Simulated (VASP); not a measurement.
Method: PBEsol GGA, VASP's PBE PAW potentials (set 64) (plane waves; VASP).

The input files of a VASP run:

**INCAR**
```
SYSTEM = K
PREC = Accurate
ENCUT = 500
EDIFF = 1E-6
NELM = 100
ALGO = Normal
LREAL = .FALSE.
LASPH = .TRUE.
ISMEAR = 1
SIGMA = 0.1
GGA = PS
LWAVE = .FALSE.
LCHARG = .FALSE.
IBRION = 2
ISIF = 3
NSW = 40
EDIFFG = -0.02
PSTRESS = 450
```

### KPOINTS
```
Automatic
0
Gamma
  16 16 16
```

File POSCAR:
```
K
1
   -1.5845512331     1.5845512331     1.5845512331
    1.5845512331    -1.5845512331     1.5845512331
    1.5845512331     1.5845512331    -1.5845512331
K
1
Direct
  1.0000000000   1.0000000000   1.0000000000
```

POTCAR, in this order: K_sv (PBE.64 set). Program: vasp_std.

Question: What does the run give for the energy per atom (σ→0), volume per atom, band gap (on the k-mesh)?

Answer: 
energy per atom (σ→0): 2266 meV/atom
band gap (on the k-mesh): none (metal, semimetal or under 0.01 eV)
volume per atom: 16.02 Å^3/atom

### OSZICAR
```
...
       N       E                     dE             d eps       ncg     rms          rms(c)
DAV:   1     0.226544115208E+01    0.16583E-01   -0.27911E-02  2664   0.202E+00    0.221E-01
DAV:   2     0.226638002077E+01    0.93887E-03   -0.22354E-03  2624   0.569E-01    0.856E-02
DAV:   3     0.226655020984E+01    0.17019E-03   -0.98489E-04  3248   0.283E-01    0.528E-02
DAV:   4     0.226652772309E+01   -0.22487E-04   -0.22041E-05  3600   0.509E-02    0.222E-02
DAV:   5     0.226651228445E+01   -0.15439E-04   -0.27151E-05  3240   0.284E-02    0.667E-03
DAV:   6     0.226651141754E+01   -0.86691E-06   -0.31514E-07  1240   0.716E-03
   3 F= 0.67668369E+01 E0= 0.67665294E+01  d E =-.261500E-03
```

The compound is K in the bcc structure. This run relaxes it under an external pressure of 45 GPa, where real potassium is no longer bcc, so the phase is hypothetical. F and E0 in the log's last line include the pressure–volume term; the energy per atom in the answer doesn't. Symmetry was kept, so distortions that lower it aren't found.
